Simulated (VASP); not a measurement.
# SiPb (rocksalt type (invented)) (Fm-3m) in VASP: notebook

Runs on SiPb (rocksalt type (invented)). Level: LDA. Tasks: single point, relaxation of cell and atoms.

Everything below comes from runs of VASP 6.6.1. Logs are shortened: lines on timing, memory, paths and dates and some standing lists are left out, and cuts for length are marked.

## 1. The cell of the first run

The structure is cubic, space group Fm-3m (No. 225). The conventional cell has a = 5.719 Å, b = 5.719 Å, c = 5.719 Å, α = 90.00°, β = 90.00°, γ = 90.00°. Within 3.8 Å of Pb (site symmetry m-3m) lie 6 Si at 2.86 Å. Within 3.8 Å of Si (site symmetry m-3m) lie 6 Pb at 2.86 Å.

## 2. Single point, LDA

INCAR reads:

```
SYSTEM = SiPb
PREC = Accurate
ENCUT = 520
EDIFF = 1E-6
ISMEAR = 0
SIGMA = 0.1
LREAL = .FALSE.
LASPH = .TRUE.
NELM = 100
ALGO = Normal
ISIF = 2
LWAVE = .FALSE.
LCHARG = .FALSE.
GGA = CA
NBANDS = 16
```

KPOINTS reads:

```
regular mesh
0
G
  12 12 12
  0 0 0
```

POSCAR reads:

```
SiPb
1.0
    0.0000000000      2.8594019311      2.8594019311
    2.8594019311      0.0000000000      2.8594019311
    2.8594019311      2.8594019311      0.0000000000
Pb Si
1 1
Direct
    0.0000000000      0.0000000000      0.0000000000
    0.5000000000      0.5000000000      0.5000000000
```

Potentials or basis: VASP PAW LDA potentials, release 64 (Pb_d, Si).

Command:

```bash
$ cat potpaw_LDA.64/Pb_d/POTCAR potpaw_LDA.64/Si/POTCAR > POTCAR
$ mpirun -np 1 vasp_std > vasp.out
```

OUTCAR:

```text
SYSTEM = SiPb
   PREC = Accurate
   ENCUT = 520
   EDIFF = 1E-6
   ISMEAR = 0
   LREAL = .FALSE.
   LASPH = .TRUE.
   NELM = 100
   ISIF = 2
   GGA = CA

 ion  position               nearest neighbor table
   1  0.000  0.000  0.000-   2 2.86   2 2.86   2 2.86   2 2.86   2 2.86   2 2.86
   2  0.500  0.500  0.500-   1 2.86   1 2.86   1 2.86   1 2.86   1 2.86   1 2.86

  LATTYP: Found a face centered cubic cell.
 ALAT       =     5.7188038622

  Lattice vectors:

 A1 = (   0.0000000000,   2.8594019311,   2.8594019311)
 A2 = (   2.8594019311,   0.0000000000,   2.8594019311)
 A3 = (   2.8594019311,   2.8594019311,   0.0000000000)

Analysis of symmetry for initial positions (statically):
=====================================================================
 Subroutine PRICEL returns:
 Original cell was already a primitive cell.

 Routine SETGRP: Setting up the symmetry group for a
 face centered cubic supercell.

 Subroutine GETGRP returns: Found 48 space group operations
 (whereof 48 operations were pure point group operations)
 out of a pool of 48 trial point group operations.

The static configuration has the point symmetry O_h .

Analysis of symmetry for dynamics (positions and initial velocities):
=====================================================================
 Subroutine PRICEL returns:
 Original cell was already a primitive cell.

 Routine SETGRP: Setting up the symmetry group for a
 face centered cubic supercell.

 Subroutine GETGRP returns: Found 48 space group operations
 (whereof 48 operations were pure point group operations)
 out of a pool of 48 trial point group operations.

The dynamic configuration has the point symmetry O_h .

 Subroutine INISYM returns: Found 48 space group operations
 (whereof 48 operations are pure point group operations),
 and found     1 'primitive' translations

----------------------------------------------------------------------------------------

                                     Primitive cell

  volume of cell :      46.7580

  direct lattice vectors                    reciprocal lattice vectors
     0.000000000  2.859401931  2.859401931    -0.174861741  0.174861741  0.174861741
     2.859401931  0.000000000  2.859401931     0.174861741 -0.174861741  0.174861741
     2.859401931  2.859401931  0.000000000     0.174861741  0.174861741 -0.174861741

  length of vectors
     4.043804991  4.043804991  4.043804991     0.302869420  0.302869420  0.302869420

  position of ions in fractional coordinates (direct lattice)
     0.000000000  0.000000000  0.000000000
     0.500000000  0.500000000  0.500000000

  ion indices of the primitive-cell ions
   primitive index   ion index
                 1           1
                 2           2

----------------------------------------------------------------------------------------

 KPOINTS: regular mesh

Automatic generation of k-mesh.
 Grid dimensions read from file:
 generate k-points for:   12   12   12

 Generating k-lattice:

  Cartesian coordinates                     Fractional coordinates (reciprocal lattice)
    -0.014571812  0.014571812  0.014571812     0.083333333  0.000000000  0.000000000
     0.014571812 -0.014571812  0.014571812     0.000000000  0.083333333  0.000000000
     0.014571812  0.014571812 -0.014571812     0.000000000  0.000000000  0.083333333

  Length of vectors
     0.025239118  0.025239118  0.025239118

  Shift w.r.t. Gamma in fractional coordinates (k-lattice)
     0.000000000  0.000000000  0.000000000

 Subroutine IBZKPT returns following result:
 ===========================================

 Found     72 irreducible k-points:

 Following reciprocal coordinates:
            Coordinates               Weight
  0.000000  0.000000  0.000000      1.000000
  0.083333  0.000000  0.000000      8.000000
  0.166667  0.000000  0.000000      8.000000
  0.250000  0.000000  0.000000      8.000000
  0.333333  0.000000  0.000000      8.000000
  0.416667  0.000000  0.000000      8.000000
[... 16 lines left out ...]
  0.500000  0.166667  0.000000     24.000000
 -0.416667  0.166667  0.000000     24.000000
 [... further k-points ...]
   k-points           NKPTS =     72   k-points in BZ     NKDIM =     72   number of bands    NBANDS=     16
   number of dos      NEDOS =    301   number of ions     NIONS =      2
   total plane-waves  NPLWV =  27000
   dimension x,y,z NGX =    30 NGY =   30 NGZ =   30
   dimension x,y,z NGXF=    60 NGYF=   60 NGZF=   60
   ions per type =               1   1
   NGX,Y,Z   is equivalent  to a cutoff of  12.33, 12.33, 12.33 a.u.
   NGXF,Y,Z  is equivalent  to a cutoff of  24.67, 24.67, 24.67 a.u.
 SYSTEM =  SiPb
   PREC   = accura    normal or accurate (medium, high low for compatibility)
   ISTART =      0    job   : 0-new  1-cont  2-samecut
   ICHARG =      2    charge: 1-file 2-atom 10-const
   ISPIN  =      1    spin polarized calculation?
   LNONCOLLINEAR =      F non collinear calculations
   LSORBIT =      F    spin-orbit coupling
   LASPH  =      T    aspherical Exc in radial PAW
   ENCUT  =  520.0 eV  38.22 Ry    6.18 a.u.   7.52  7.52  7.52*2*pi/ulx,y,z
   NELM   =    100;   NELMIN=  2; NELMDL= -5     # of ELM steps
   EDIFF  = 0.1E-05   stopping-criterion for ELM
   LREAL  =      F    real-space projection
   EDIFFG = 0.1E-04   stopping-criterion for IOM
   NSW    =      0    number of steps for IOM
   IBRION =     -1    ionic relax: 0-MD 1-quasi-New 2-CG
   NFREE  =      0    steps in history (QN), initial steepest desc. (CG)
   ISIF   =      2    stress and relaxation
   ISYM   =      2    0-nonsym 1-usesym 2-fastsym
   POTIM  = 0.5000    time-step for ionic-motion
   TEBEG  =    0.0;   TEEND  =   0.0 temperature during run
   PSTRESS=    0.0 pullay stress
   NELECT =      18.0000    total number of electrons
   NUPDOWN=      -1.0000    fix difference up-down
   EMIN   =  10.00;   EMAX   =-10.00  energy-range for DOS
   EFERMI =   0.00;   METHOD = LEGACY
   ISMEAR =     0;   SIGMA  =   0.10  broadening in eV -4-tet -1-fermi 0-gaus
   EFERMI_NEDOS =   21; number of points for ismear=-14 and -15
   IALGO  =     38    algorithm
   IMIX   =      4    mixing-type and parameters
     AMIX     =   0.40;   BMIX     =  1.00
     AMIX_MAG =   1.60;   BMIX_MAG =  1.00
  volume/ion in A,a.u.               =      23.38       157.77
  Fermi-wavevector in a.u.,A,eV,Ry     =   1.190914  2.250501 19.296824  1.418277
  Thomas-Fermi vector in A             =   2.326988
   LORBIT       =      0    0 simple, 1 ext, 2 COOP (PROOUT), +10 PAW based schemes
   GGA     = CA    functional components
   LHFCALC =     F    Hartree Fock is set to
   AEXX    =    0.0000 exact exchange contribution
   IVDW    =     0    specifies the selected vdW correction
   LEPSILON=     F    determine dielectric tensor
   LRPA    =     F    only Hartree local field effects (RPA)
 non-spin polarized calculation
 Gauss-broadening in eV      SIGMA  =   0.10
  energy-cutoff  :      520.00
  volume of cell :       46.76
 maximum number of plane-waves:      1283
   NGX = 15   NGY = 15   NGZ = 15

 number of electron      18.0000002 magnetization

 Free energy of the ion-electron system (eV)
  ---------------------------------------------------
  ext. energy  EPLUGINS =         0.00000000
  ---------------------------------------------------
  free energy    TOTEN  =        -9.25208326 eV

  energy without entropy =       -9.24706738  energy(sigma->0) =       -9.24957532

 E-fermi :   7.2476     XC(G=0): -10.5093

 val. band max:        7.1336963255   @ k =   0.5000   0.0833   0.0000
 cond. band min:       7.2554100852   @ k =   0.4167   0.2500   0.0833
 fundamental gap:      0.1217137597
 Fermi energy:         7.2475909301

 k-point     1 :       0.0000    0.0000    0.0000
  band No.  band energies     occupation
      1      -9.5338      2.00000
      2      -9.5338      2.00000
      3      -9.4960      2.00000
      4      -9.4960      2.00000
      5      -9.4960      2.00000
      6      -5.0023      2.00000
[... 8 lines left out ...]
     15      13.6316      0.00000
     16      13.6316      0.00000

 k-point     2 :       0.0833    0.0000    0.0000
  band No.  band energies     occupation
      1      -9.5354      2.00000
      2      -9.5354      2.00000
      3      -9.4957      2.00000
      4      -9.4923      2.00000
      5      -9.4923      2.00000
      6      -4.9067      2.00000
[... 8 lines left out ...]
     15      13.7394      0.00000
     16      13.7742      0.00000

 k-point     3 :       0.1667    0.0000    0.0000
  band No.  band energies     occupation
      1      -9.5410      2.00000
      2      -9.5410      2.00000
      3      -9.4949      2.00000
      4      -9.4807      2.00000
      5      -9.4807      2.00000
      6      -4.6201      2.00000
[... 8 lines left out ...]
     15      14.1815      0.00000
     16      14.1815      0.00000

 k-point     4 :       0.2500    0.0000    0.0000
  band No.  band energies     occupation
      1      -9.5502      2.00000
      2      -9.5502      2.00000
      3      -9.4944      2.00000
      4      -9.4630      2.00000
      5      -9.4630      2.00000
      6      -4.1439      2.00000
[... 8 lines left out ...]
     15      14.8815      0.00000
     16      14.8815      0.00000

 k-point     5 :       0.3333    0.0000    0.0000
  band No.  band energies     occupation
      1      -9.5601      2.00000
      2      -9.5601      2.00000
      3      -9.4945      2.00000
      4      -9.4446      2.00000
      5      -9.4446      2.00000
      6      -3.4850      2.00000
[... 8 lines left out ...]
     15      15.7693      0.00000
     16      15.7693      0.00000

 k-point     6 :       0.4167    0.0000    0.0000
  band No.  band energies     occupation
      1      -9.5674      2.00000
      2      -9.5674      2.00000
      3      -9.4950      2.00000
      4      -9.4308      2.00000
      5      -9.4308      2.00000
      6      -2.6715      2.00000
[... 8 lines left out ...]
     15      16.6914      0.00000
     16      16.9391      0.00000

 k-point     7 :       0.5000    0.0000    0.0000
  band No.  band energies     occupation
      1      -9.5702      2.00000
      2      -9.5702      2.00000
      3      -9.4952      2.00000
      4      -9.4257      2.00000
      5      -9.4257      2.00000
      6      -2.0187      2.00000
[... 8 lines left out ...]
     15      17.1772      0.00000
     16      18.1447      0.00000

 k-point     8 :       0.0833    0.0833    0.0000
  band No.  band energies     occupation
      1      -9.5403      2.00000
      2      -9.5310      2.00000
      3      -9.4990      2.00000
      4      -9.4896      2.00000
      5      -9.4896      2.00000
      6      -4.8747      2.00000
[... 8 lines left out ...]
     15      14.4226      0.00000
     16      14.4226      0.00000

 k-point     9 :       0.1667    0.0833    0.0000
  band No.  band energies     occupation
      1      -9.5481      2.00000
      2      -9.5313      2.00000
      3      -9.5001      2.00000
      4      -9.4814      2.00000
      5      -9.4791      2.00000
      6      -4.6515      2.00000
[... 8 lines left out ...]
     15      14.7435      0.00000
     16      14.7967      0.00000
[... 172 lines left out ...]
 k-point    19 :       0.1667    0.1667    0.0000
  band No.  band energies     occupation
      1      -9.5604      2.00000
      2      -9.5233      2.00000
      3      -9.5073      2.00000
      4      -9.4719      2.00000
      5      -9.4719      2.00000
      6      -4.4916      2.00000
[... 8 lines left out ...]
     15      15.7404      0.00000
     16      15.7404      0.00000

 k-point    20 :       0.2500    0.1667    0.0000
  band No.  band energies     occupation
      1      -9.5738      2.00000
      2      -9.5230      2.00000
      3      -9.5096      2.00000
      4      -9.4606      2.00000
      5      -9.4570      2.00000
      6      -4.1424      2.00000
[... 8 lines left out ...]
     15      16.1611      0.00000
     16      16.2386      0.00000

 k-point    21 :       0.3333    0.1667    0.0000
  band No.  band energies     occupation
      1      -9.5850      2.00000
      2      -9.5296      2.00000
      3      -9.5059      2.00000
      4      -9.4508      2.00000
      5      -9.4393      2.00000
      6      -3.6095      2.00000
[... 8 lines left out ...]
     15      16.8132      0.00000
     16      16.9259      0.00000

 k-point    22 :       0.4167    0.1667    0.0000
  band No.  band energies     occupation
      1      -9.5918      2.00000
      2      -9.5392      2.00000
      3      -9.4976      2.00000
      4      -9.4441      2.00000
      5      -9.4256      2.00000
      6      -2.9088      2.00000
[... 8 lines left out ...]
     15      17.5176      0.00000
     16      17.9961      0.00000

 k-point    23 :       0.5000    0.1667    0.0000
  band No.  band energies     occupation
      1      -9.5924      2.00000
      2      -9.5485      2.00000
      3      -9.4883      2.00000
      4      -9.4407      2.00000
      5      -9.4206      2.00000
      6      -2.1066      2.00000
[... 8 lines left out ...]
     15      17.4945      0.00000
     16      18.6129      0.00000

 k-point    24 :      -0.4167    0.1667    0.0000
  band No.  band energies     occupation
      1      -9.5865      2.00000
      2      -9.5550      2.00000
      3      -9.4823      2.00000
      4      -9.4397      2.00000
      5      -9.4254      2.00000
      6      -1.8689      2.00000
[... 8 lines left out ...]
     15      16.5810      0.00000
     16      17.4898      0.00000

 [... further k-points ...]
[... 5 lines left out ...]
  --------------------------------------------------------------------------------------
  -------------------------------------------------------------------------------------
  Total        0.0142433      0.0142433      0.0142433     -0.0000000      0.0000000      0.0000000
  in kB        0.4880506      0.4880506      0.4880506     -0.0000000      0.0000000      0.0000000
  external PRESSURE =       0.4880506 kB  Pullay stress =       0.0000000 kB

 VOLUME and BASIS-vectors are now :
 -----------------------------------------------------------------------------
  energy-cutoff  :      520.00
  volume of cell :       46.76
      direct lattice vectors                 reciprocal lattice vectors
     0.000000000  2.859401931  2.859401931    -0.174861741  0.174861741  0.174861741
     2.859401931  0.000000000  2.859401931     0.174861741 -0.174861741  0.174861741
     2.859401931  2.859401931  0.000000000     0.174861741  0.174861741 -0.174861741

 POSITION                                       TOTAL-FORCE (eV/Angst)
 -----------------------------------------------------------------------------------
      0.00000      0.00000      0.00000         0.000000      0.000000     -0.000000
      2.85940      2.85940      2.85940         0.000000     -0.000000      0.000000
 -----------------------------------------------------------------------------------
    total drift:                               -0.000000      0.000000      0.000000

  FREE ENERGIE OF THE ION-ELECTRON SYSTEM (eV)
  ---------------------------------------------------
  free  energy   TOTEN  =        -9.2520832572 eV

  energy  without entropy=       -9.2470673820  energy(sigma->0) =       -9.24957532
```

It took 34 s on 1 thread of Intel Xeon Platinum 8488C (Sapphire Rapids), shared host; peak memory 0.17 GiB.

Results:

```yaml
Free_energy: -9.2521 eV
Pressure: 0.0 GPa
Band_gap_on_the_k_mesh: zero (bands 9 and 10 overlap by 3.66 eV)
```

Caveat: spin-orbit coupling is left out, which moves the levels of the heavy elements.

[end of part 1 of 2]
